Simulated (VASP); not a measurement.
All values below come from r2SCAN meta-GGA, VASP's PBE PAW potentials (set 64) (plane waves; VASP).

VASP input:

POSCAR:
```
KTaO3
1
    3.9900000000     0.0000000000     0.0000000000
    0.0000000000     3.9900000000     0.0000000000
    0.0000000000     0.0000000000     3.9900000000
K Ta O
1 1 3
Direct
  0.0000000000   0.0000000000   0.0000000000
  0.5000000000   0.5000000000   0.5000000000
  0.5000000000   0.0000000000   0.5000000000
  0.0000000000   0.5000000000   0.5000000000
  0.5000000000   0.5000000000   0.0000000000
```

### KPOINTS
```
Automatic mesh
0
Gamma
5 5 5
0 0 0
```

### INCAR
```
ALGO = Normal
EDIFF = 1E-6
EDIFFG = -0.02
ENCUT = 520
IBRION = 2
ISIF = 3
ISMEAR = 0
LASPH = .TRUE.
LCHARG = .FALSE.
LMAXMIX = 6
LMIXTAU = .TRUE.
LREAL = .FALSE.
LWAVE = .FALSE.
METAGGA = R2SCAN
NELM = 100
NSW = 60
PREC = Accurate
SIGMA = 0.05
SYSTEM = KTaO3
```

POTCAR, in this order: K_sv Ta_pv O (PBE.64 set). Program: vasp_std.

Output

### OSZICAR
```
       N       E                     dE             d eps       ncg     rms          rms(c)
DAV:   1     0.277609950125E+03    0.27761E+03   -0.22204E+04   460   0.173E+03
DAV:   2    -0.899713173648E+02   -0.36758E+03   -0.36136E+03   588   0.465E+02
DAV:   3    -0.106609642727E+03   -0.16638E+02   -0.16602E+02   586   0.969E+01
DAV:   4    -0.107108452200E+03   -0.49881E+00   -0.49847E+00   802   0.141E+01
DAV:   5    -0.107111998814E+03   -0.35466E-02   -0.35466E-02   579   0.119E+00    0.367E+01
DAV:   6    -0.881327374133E+02    0.18979E+02   -0.28948E+01   601   0.446E+01    0.140E+01
DAV:   7    -0.867406456452E+02    0.13921E+01   -0.19032E+00   672   0.121E+01    0.723E+00
DAV:   8    -0.907121558801E+02   -0.39715E+01   -0.10798E+00   708   0.105E+01    0.955E-01
DAV:   9    -0.868223960294E+02    0.38898E+01   -0.69042E-01   636   0.766E+00    0.468E-01
DAV:  10    -0.870553157089E+02   -0.23292E+00   -0.64573E-02   683   0.212E+00    0.360E-01
DAV:  11    -0.870382476023E+02    0.17068E-01   -0.11879E-03   627   0.313E-01    0.332E-01
DAV:  12    -0.871513289471E+02   -0.11308E+00   -0.32422E-02   530   0.192E+00    0.706E-02
DAV:  13    -0.871580062727E+02   -0.66773E-02   -0.36006E-03   698   0.574E-01    0.733E-02
DAV:  14    -0.871581495242E+02   -0.14325E-03   -0.60033E-04   581   0.257E-01    0.117E-01
DAV:  15    -0.871584195569E+02   -0.27003E-03   -0.14698E-04   722   0.107E-01    0.669E-02
DAV:  16    -0.871585047784E+02   -0.85221E-04   -0.18634E-04   772   0.123E-01    0.190E-02
DAV:  17    -0.871585109326E+02   -0.61542E-05   -0.21912E-04   537   0.162E-01    0.102E-02
DAV:  18    -0.871586613011E+02   -0.15037E-03   -0.57779E-05   558   0.841E-02    0.443E-03
DAV:  19    -0.871586613218E+02   -0.20719E-07   -0.19014E-06   491   0.123E-02
   1 F= -.87158661E+02 E0= -.87158661E+02  d E =-.871587E+02
       N       E                     dE             d eps       ncg     rms          rms(c)
DAV:   1    -0.871808107346E+02   -0.22149E-01   -0.71565E-01   509   0.841E+00    0.142E+00
DAV:   2    -0.871617492120E+02    0.19062E-01   -0.63503E-02   502   0.192E+00    0.696E-01
DAV:   3    -0.871579699471E+02    0.37793E-02   -0.66725E-03   562   0.831E-01    0.171E-01
DAV:   4    -0.871577565171E+02    0.21343E-03   -0.17784E-03   686   0.353E-01    0.774E-02
DAV:   5    -0.871577104605E+02    0.46057E-04   -0.20205E-04   597   0.158E-01    0.443E-02
DAV:   6    -0.871576105850E+02    0.99876E-04   -0.35170E-04   683   0.196E-01    0.210E-02
DAV:   7    -0.871578318828E+02   -0.22130E-03   -0.17245E-04   523   0.135E-01    0.103E-02
DAV:   8    -0.871578419606E+02   -0.10078E-04   -0.14510E-05   537   0.397E-02    0.428E-03
DAV:   9    -0.871578509663E+02   -0.90056E-05   -0.61996E-06   544   0.278E-02    0.131E-03
DAV:  10    -0.871578512942E+02   -0.32797E-06   -0.40696E-07   370   0.676E-03
   2 F= -.87157851E+02 E0= -.87157851E+02  d E =0.810028E-03
       N       E                     dE             d eps       ncg     rms          rms(c)
DAV:   1    -0.871673140533E+02   -0.94631E-02   -0.24234E-01   488   0.489E+00    0.829E-01
DAV:   2    -0.871607806422E+02    0.65334E-02   -0.21247E-02   488   0.112E+00    0.405E-01
DAV:   3    -0.871594779636E+02    0.13027E-02   -0.23385E-03   532   0.488E-01    0.935E-02
DAV:   4    -0.871594284537E+02    0.49510E-04   -0.57145E-04   671   0.203E-01    0.434E-02
DAV:   5    -0.871594359623E+02   -0.75087E-05   -0.72228E-05   597   0.921E-02    0.260E-02
DAV:   6    -0.871594144912E+02    0.21471E-04   -0.11474E-04   668   0.108E-01    0.123E-02
DAV:   7    -0.871594855028E+02   -0.71012E-04   -0.50251E-05   495   0.712E-02    0.531E-03
DAV:   8    -0.871594863989E+02   -0.89608E-06   -0.52169E-06   551   0.242E-02
   3 F= -.87159486E+02 E0= -.87159486E+02  d E =-.825077E-03
```

**OUTCAR**
```
------------------------ aborting loop because EDIFF is reached ----------------------------------------
  FORCE on cell =-STRESS in cart. coord.  units (eV):
  Direction    XX          YY          ZZ          XY          YZ          ZX
  --------------------------------------------------------------------------------------
  Total        0.0003849      0.0003849      0.0003849      0.0000000     -0.0000000      0.0000000
  in kB        0.0096651      0.0096651      0.0096651      0.0000000     -0.0000000      0.0000000
  external PRESSURE =       0.0096651 kB  Pullay stress =       0.0000000 kB
  volume of cell :       63.81
      direct lattice vectors                 reciprocal lattice vectors
     3.995955871  0.000000000 -0.000000000     0.250253014  0.000000000 -0.000000000
    -0.000000000  3.995955871 -0.000000000    -0.000000000  0.250253014 -0.000000000
     0.000000000  0.000000000  3.995955871     0.000000000  0.000000000  0.250253014
 POSITION                                       TOTAL-FORCE (eV/Angst)
 -----------------------------------------------------------------------------------
      0.00000      0.00000      0.00000         0.000000      0.000000      0.000000
      1.99798      1.99798      1.99798        -0.000000     -0.000000      0.000000
      1.99798      0.00000      1.99798         0.000000     -0.000000      0.000000
      0.00000      1.99798      1.99798        -0.000000      0.000000      0.000000
      1.99798      1.99798     -0.00000         0.000000      0.000000      0.000000
 -----------------------------------------------------------------------------------
    total drift:                                0.000000      0.000000     -0.000000
  FREE ENERGIE OF THE ION-ELECTRON SYSTEM (eV)
  ---------------------------------------------------
  free  energy   TOTEN  =       -87.1594863989 eV

  energy  without entropy=      -87.1594863989  energy(sigma->0) =      -87.15948640

 reached required accuracy - stopping structural energy minimisation
```
(Selected blocks of OUTCAR.)

### CONTCAR
```
KTaO3
   1.00000000000000
     3.9959558705295422    0.0000000000000000   -0.0000000000000000
    -0.0000000000000000    3.9959558705295422   -0.0000000000000000
     0.0000000000000000    0.0000000000000000    3.9959558705295422
  K               Ta              O
     1     1     3
Direct
     0.0000000000000000    0.0000000000000000    0.0000000000000000
     0.5000000000000000    0.5000000000000000    0.5000000000000000
     0.5000000000000000    0.0000000000000000    0.5000000000000000
     0.0000000000000000    0.5000000000000000    0.5000000000000000
     0.5000000000000000    0.5000000000000000    0.0000000000000000
```

The compound is KTaO3 in the cubic perovskite structure. This run relaxes it. Symmetry was kept, so distortions that lower it aren't found. The start is an ideal cubic cell with a = 3.99 Å.
